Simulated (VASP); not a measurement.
OSZICAR of a VASP run on SnS$_{2}$ (space group P6_3mc):

### OSZICAR
```
       N       E                     dE             d eps       ncg     rms          rms(c)
DAV:   1     0.485209314040E+03    0.48521E+03   -0.14509E+04 15349   0.578E+02
DAV:   2     0.595863431399E+02   -0.42562E+03   -0.37288E+03 12526   0.250E+02
DAV:   3    -0.254352123751E+02   -0.85022E+02   -0.82578E+02 13404   0.729E+01
DAV:   4    -0.293913017019E+02   -0.39561E+01   -0.39447E+01 13892   0.174E+01
DAV:   5    -0.294566135738E+02   -0.65312E-01   -0.65298E-01 14916   0.232E+00    0.121E+01
DAV:   6    -0.286167749419E+02    0.83984E+00   -0.17767E-01 17268   0.439E+00    0.818E+00
DAV:   7    -0.285574709052E+02    0.59304E-01   -0.27845E-01 17564   0.175E+00    0.122E+00
DAV:   8    -0.285426513893E+02    0.14820E-01   -0.48926E-02 17220   0.104E+00    0.835E-01
DAV:   9    -0.285426468471E+02    0.45422E-05   -0.47328E-03 13564   0.155E-01    0.196E-01
DAV:  10    -0.285426381100E+02    0.87371E-05   -0.25881E-04 17972   0.609E-02    0.142E-01
DAV:  11    -0.285426902380E+02   -0.52128E-04   -0.97212E-05 13468   0.228E-02    0.277E-02
DAV:  12    -0.285426907248E+02   -0.48673E-06   -0.57255E-06 14572   0.677E-03    0.182E-02
DAV:  13    -0.285426926529E+02   -0.19281E-05   -0.21827E-06 13316   0.486E-03    0.614E-03
DAV:  14    -0.285426928601E+02   -0.20724E-06   -0.16409E-07 13876   0.133E-03    0.531E-03
DAV:  15    -0.285426930412E+02   -0.18103E-06   -0.30746E-08 11452   0.419E-04    0.162E-03
DAV:  16    -0.285426930970E+02   -0.55803E-07   -0.12189E-08 10436   0.259E-04
   1 F= -.28542693E+02 E0= -.28542693E+02  d E =-.408001E-17
 imaginary and real dielectric function
```

**Question.** Which electronic solver shows in the log?

**Answer.** It is blocked Davidson (ALGO = Normal, or the opening steps of other solvers). The INCAR had ALGO = Normal.

**Question.** Can the final energy be trusted as converged?

**Answer.** Self-consistency was reached. It stopped with EDIFF = 1E-7, NELM = 100 (PBEsol GGA, plane waves, VASP's PBE PAW potentials (set 64)). The dielectric response may not be converged in the k-mesh; for small gaps it tends to come out too large. Without a dispersion term in the relaxation, distances and binding between the weakly bound layers, chains or molecules are unreliable, and so is what depends on them.

The structure comes from a computed database's SnS2 entry (P6_3mc); how it stands against other phases isn't given here. It was relaxed first.
